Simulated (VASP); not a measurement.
These are PBE GGA, VASP's PBE PAW potentials (set 64) (plane waves; VASP) values and carry that method's errors.

Input for VASP

### KPOINTS
```
Automatic mesh
0
Gamma
6 6 6
0 0 0
```

**INCAR**
```
ALGO = Normal
EDIFF = 1E-6
ENCUT = 390
GGA = PE
ISIF = 2
ISMEAR = 0
LASPH = .TRUE.
LCHARG = .FALSE.
LMAXMIX = 4
LREAL = .FALSE.
LWAVE = .FALSE.
NELM = 100
PREC = Accurate
SIGMA = 0.01
SYSTEM = SrCl2
```

### POSCAR
```
SrCl2
1
    0.0000000000     3.5672900000     3.5672900000
    3.5672900000     0.0000000000     3.5672900000
    3.5672900000     3.5672900000     0.0000000000
Sr Cl
1 2
Direct
  0.0000000000   0.0000000000   0.0000000000
  0.7500000000   0.7500000000   0.7500000000
  0.2500000000   0.2500000000   0.2500000000
```

POTCAR, in this order: Sr_sv Cl (PBE.64 set). Program: vasp_std.

The resulting files:

### OSZICAR
```
       N       E                     dE             d eps       ncg     rms          rms(c)
DAV:   1     0.135218025321E+03    0.13522E+03   -0.99954E+03   512   0.106E+03
DAV:   2    -0.446599205789E+01   -0.13968E+03   -0.13565E+03   672   0.226E+02
DAV:   3    -0.129189326390E+02   -0.84529E+01   -0.84479E+01   744   0.606E+01
DAV:   4    -0.130833053952E+02   -0.16437E+00   -0.16432E+00   848   0.737E+00
DAV:   5    -0.130861068158E+02   -0.28014E-02   -0.28014E-02   752   0.712E-01    0.112E+01
DAV:   6    -0.127596664556E+02    0.32644E+00   -0.88986E-01   688   0.523E+00    0.745E+00
DAV:   7    -0.127661279624E+02   -0.64615E-02   -0.44446E-01   800   0.398E+00    0.219E+00
DAV:   8    -0.127744905288E+02   -0.83626E-02   -0.57367E-02   656   0.144E+00    0.297E-01
DAV:   9    -0.127761047577E+02   -0.16142E-02   -0.29279E-03   728   0.310E-01    0.112E-01
DAV:  10    -0.127774348744E+02   -0.13301E-02   -0.11079E-03   592   0.218E-01    0.309E-02
DAV:  11    -0.127775152301E+02   -0.80356E-04   -0.98323E-05   776   0.566E-02    0.352E-02
DAV:  12    -0.127775273938E+02   -0.12164E-04   -0.11647E-05   608   0.202E-02    0.126E-02
DAV:  13    -0.127775303696E+02   -0.29757E-05   -0.92427E-06   680   0.160E-02    0.276E-03
DAV:  14    -0.127775302831E+02    0.86472E-07   -0.28072E-07   568   0.378E-03
   1 F= -.12777530E+02 E0= -.12777530E+02  d E =-.104144E-59
```

**OUTCAR**
```
------------------------ aborting loop because EDIFF is reached ----------------------------------------
  FORCE on cell =-STRESS in cart. coord.  units (eV):
  Direction    XX          YY          ZZ          XY          YZ          ZX
  --------------------------------------------------------------------------------------
  Total       -0.6623204     -0.6623204     -0.6623204     -0.0000000      0.0000000      0.0000000
  in kB      -11.6878194    -11.6878194    -11.6878194     -0.0000000      0.0000000      0.0000000
  external PRESSURE =     -11.6878194 kB  Pullay stress =       0.0000000 kB
  volume of cell :       90.79
      direct lattice vectors                 reciprocal lattice vectors
     0.000000000  3.567290000  3.567290000    -0.140162420  0.140162420  0.140162420
     3.567290000  0.000000000  3.567290000     0.140162420 -0.140162420  0.140162420
     3.567290000  3.567290000  0.000000000     0.140162420  0.140162420 -0.140162420
 POSITION                                       TOTAL-FORCE (eV/Angst)
 -----------------------------------------------------------------------------------
      0.00000      0.00000      0.00000         0.000000      0.000000      0.000000
      5.35093      5.35093      5.35093         0.000000     -0.000000     -0.000000
      1.78364      1.78364      1.78364        -0.000000      0.000000      0.000000
 -----------------------------------------------------------------------------------
    total drift:                                0.000000     -0.000000      0.000000
  FREE ENERGIE OF THE ION-ELECTRON SYSTEM (eV)
  ---------------------------------------------------
  free  energy   TOTEN  =       -12.7775302831 eV

  energy  without entropy=      -12.7775302831  energy(sigma->0) =      -12.77753028
```
(Selected blocks of OUTCAR.)

OUTCAR:
```
 val. band max:       -0.2679179859   @ k =   0.5000   0.5000   0.0000

 cond. band min:       4.8100536147   @ k =   0.0000   0.0000   0.0000


 Fermi energy:        -0.1544894634

 k-point     1 :       0.0000    0.0000    0.0000
  band No.  band energies     occupation
      1     -33.3866      2.00000
      2     -15.3487      2.00000
      3     -15.3487      2.00000
      4     -15.3487      2.00000
      5     -13.3777      2.00000
      6     -12.6567      2.00000
      7      -2.1721      2.00000
      8      -2.1721      2.00000
      9      -2.1721      2.00000
     10      -0.5793      2.00000
     11      -0.5793      2.00000
     12      -0.5793      2.00000
     13       4.8101      0.00000
     14       5.8335      0.00000
     15       5.8335      0.00000
     16       8.6483      0.00000

 k-point     2 :       0.1667    0.0000    0.0000
  band No.  band energies     occupation
      1     -33.3861      2.00000
      2     -15.4013      2.00000
      3     -15.3511      2.00000
      4     -15.3511      2.00000
      5     -13.2706      2.00000
      6     -12.7049      2.00000
      7      -2.0814      2.00000
      8      -2.0814      2.00000
      9      -2.0152      2.00000
     10      -0.8629      2.00000
     11      -0.7111      2.00000
     12      -0.7111      2.00000
     13       5.3752      0.00000
     14       6.0079      0.00000
     15       6.0079      0.00000
     16       7.6030      0.00000

 k-point     3 :       0.3333    0.0000    0.0000
  band No.  band energies     occupation
      1     -33.3851      2.00000
      2     -15.4925      2.00000
      3     -15.3559      2.00000
      4     -15.3559      2.00000
      5     -13.0887      2.00000
      6     -12.7770      2.00000
      7      -1.8496      2.00000
      8      -1.8496      2.00000
      9      -1.7181      2.00000
     10      -1.3331      2.00000
     11      -1.0097      2.00000
     12      -1.0097      2.00000
     13       6.2843      0.00000
...
```

The structure comes from a computed database's SrCl2 entry; how it stands against other phases isn't given here. The cell was scaled from that entry's and not relaxed, so the pressure isn't that of the entry's own cell. The run is one of a series of settings (ENCUT = 390 against the base run), some of them coarse on purpose.
